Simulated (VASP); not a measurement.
All values below come from PBE GGA, VASP's PBE PAW potentials (set 64) (plane waves; VASP).

VASP ran on this input.

INCAR:
```
ICHARG  =  11
LMAXMIX  =  4   ! l cut-off of mixed one-centre charges
NELM  =  100   ! most electronic steps
ENCUT  =  520   ! plane-wave cut-off (eV)
GGA  =  PE
LWAVE  =  F
LREAL  =  F
LASPH  =  T   ! aspherical one-centre terms
SIGMA  =  0.05   ! width (eV)
LORBIT  =  11   ! lm-projected
PREC  =  Accurate
ALGO  =  Normal   ! blocked Davidson
LCHARG  =  F
SYSTEM  =  TiC
EDIFF  =  1E-7   ! SCF stop (eV)
ISMEAR  =  0
```

**KPOINTS**
```
k-points along high-symmetry lines
15
Line-mode
Reciprocal
  0.000000   0.000000   0.000000 ! GAMMA
  0.500000   0.000000   0.500000 ! X

  0.500000   0.000000   0.500000 ! X
  0.625000   0.250000   0.625000 ! U

  0.375000   0.375000   0.750000 ! K
  0.000000   0.000000   0.000000 ! GAMMA

  0.000000   0.000000   0.000000 ! GAMMA
  0.500000   0.500000   0.500000 ! L

  0.500000   0.500000   0.500000 ! L
  0.500000   0.250000   0.750000 ! W

  0.500000   0.250000   0.750000 ! W
  0.500000   0.000000   0.500000 ! X
```

### POSCAR
```
TiC
1
   -0.0000000000     2.1671076643     2.1671076643
    2.1671076643     0.0000000000     2.1671076643
    2.1671076643     2.1671076643     0.0000000000
Ti C
1 1
Direct
  0.0000000000   0.0000000000   0.0000000000
  0.5000000000   0.5000000000   0.5000000000
```

POTCAR, in this order: Ti_sv C (PBE.64 set). Program: vasp_std. Read from the step before: CHGCAR.

The resulting files:

OSZICAR:
```
       N       E                     dE             d eps       ncg     rms          rms(c)
DAV:   1     0.115978893236E+03    0.11598E+03   -0.86831E+03  2168   0.162E+03
DAV:   2    -0.788084709839E+01   -0.12386E+03   -0.11872E+03  2292   0.375E+02
DAV:   3    -0.156337712623E+02   -0.77529E+01   -0.73033E+01  3076   0.889E+01
DAV:   4    -0.158712114732E+02   -0.23744E+00   -0.23424E+00  2692   0.143E+01
DAV:   5    -0.158809392444E+02   -0.97278E-02   -0.97263E-02  3140   0.239E+00
DAV:   6    -0.158810642764E+02   -0.12503E-03   -0.12503E-03  2592   0.234E-01
DAV:   7    -0.158810667636E+02   -0.24872E-05   -0.24869E-05  3172   0.272E-02
DAV:   8    -0.158810667856E+02   -0.22032E-07   -0.22477E-07  2000   0.254E-03
   1 F= -.15881067E+02 E0= -.15880423E+02  d E =-.128789E-02
```

**OUTCAR**
```
 val. band max:        9.6817346722   @ k =   0.5000   0.0536   0.5536

 cond. band min:       9.7261426820   @ k =   0.5536   0.1071   0.5536



 k-point     1 :       0.0000    0.0000    0.0000
  band No.  band energies     occupation
      1     -47.2046      2.00000
      2     -23.2297      2.00000
      3     -23.2297      2.00000
      4     -23.2297      2.00000
      5      -2.9974      2.00000
      6      10.0827      0.00000
      7      10.0827      0.00000
      8      10.0827      0.00000
      9      11.0657      0.00000
     10      11.0657      0.00000
     11      11.0657      0.00000
     12      11.0985      0.00000

 k-point     2 :       0.0357    0.0000    0.0357
  band No.  band energies     occupation
      1     -47.2034      2.00000
      2     -23.2357      2.00000
      3     -23.2318      2.00000
      4     -23.2318      2.00000
      5      -2.9590      2.00000
      6       9.9647      0.00000
      7       9.9647      0.00000
      8      10.0457      0.00000
      9      10.1985      0.00000
     10      11.1100      0.00000
     11      11.2164      0.00000
     12      11.2164      0.00000

 k-point     3 :       0.0714    0.0000    0.0714
  band No.  band energies     occupation
      1     -47.1999      2.00000
      2     -23.2532      2.00000
      3     -23.2380      2.00000
      4     -23.2380      2.00000
      5      -2.8455      2.00000
      6       9.3248      2.00000
      7       9.7304      0.67206
      8       9.7304      0.67203
      9       9.9383      0.00000
     10      11.1439      0.00000
     11      11.5453      0.00000
     12      11.5453      0.00000

 k-point     4 :       0.1071    0.0000    0.1071
  band No.  band energies     occupation
      1     -47.1942      2.00000
      2     -23.2812      2.00000
      3     -23.2479      2.00000
      4     -23.2479      2.00000
      5      -2.6632      2.00000
      6       8.4875      2.00000
      7       9.4935      2.00000
...
```

The density is held fixed in this step, so its total energy and stress have no physical meaning. The occupations come from the k-points on the path alone. The "val. band max" and "cond. band min" lines don't mark a band gap: bands cross the Fermi level, and TiC is a metal here.

The compound is TiC in the rock salt structure. It was relaxed first.
